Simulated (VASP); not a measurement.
Calculation: PBEsol GGA, VASP's PBE PAW potentials (set 64) (plane waves; VASP).

Input for VASP

INCAR:
```
SYSTEM  =  CrO2
PREC  =  Accurate; ENCUT  =  620; LREAL  =  F
LASPH  =  T
EDIFF  =  1E-6; NELM  =  100; ALGO  =  Normal
LMAXMIX  =  4
ISMEAR  =  1; SIGMA  =  0.1
GGA  =  PS
MAGMOM  =  2.1 2.1 -0.1 -0.1 -0.1 -0.1
ISPIN  =  2
IBRION  =  2; NSW  =  40; ISIF  =  3
EDIFFG  =  -0.02; PSTRESS  =  200
LWAVE  =  F; LCHARG  =  F; LORBIT  =  10
```

POSCAR:
```
CrO2
1.0
  4.2835362013   0.0000000000   0.0000000000
  0.0000000000   4.2835362013   0.0000000000
  0.0000000000   0.0000000000   2.8413940058
Cr O
2 4
direct
  0.0000000000   0.0000000000   0.0000000000
  0.5000000000   0.5000000000   0.5000000000
  0.3019688462   0.3019688462   0.0000000000
  0.8019688462   0.1980311538   0.5000000000
  0.1980311538   0.8019688462   0.5000000000
  0.6980311538   0.6980311538   0.0000000000
```

**KPOINTS**
```
Automatic mesh
0
Gamma
7 7 11
0 0 0
```

POTCAR, in this order: Cr_pv O (PBE.64 set). Program: vasp_std.

### Question
Estimate the energy per atom (σ→0), cell moment, band gap (on the k-mesh).

### Answer

- energy per atom (σ→0) = -8.804 eV/atom
- cell moment = 4.00 μB
- band gap (on the k-mesh) = none (metal, semimetal or under 0.01 eV)

OSZICAR:
```
...
DAV:  10    -0.528254714369E+02    0.68732E-02   -0.16548E-01  8072   0.418E+00    0.107E+00
DAV:  11    -0.528258349258E+02   -0.36349E-03   -0.99347E-03  9936   0.774E-01    0.492E-01
DAV:  12    -0.528255568760E+02    0.27805E-03   -0.18917E-03  9164   0.467E-01    0.237E-01
DAV:  13    -0.528255473812E+02    0.94948E-05   -0.42393E-04  9440   0.210E-01    0.754E-02
DAV:  14    -0.528255197305E+02    0.27651E-04   -0.98613E-05  9368   0.868E-02    0.286E-02
DAV:  15    -0.528255191439E+02    0.58661E-06   -0.16094E-05  9548   0.354E-02    0.111E-02
DAV:  16    -0.528255190641E+02    0.79834E-07   -0.15301E-06  5396   0.988E-03
   1 F= -.46317396E+02 E0= -.46317069E+02  d E =-.463174E+02  mag=     4.0000
```

The compound is ferromagnetic CrO2, held in the rutile structure by symmetry; the orthorhombic CaCl2-type distortion that it takes under pressure was not tried. It was relaxed first under an external pressure of 20 GPa. F and E0 in the last line of OSZICAR include the pressure–volume term; the energy per atom above doesn't.
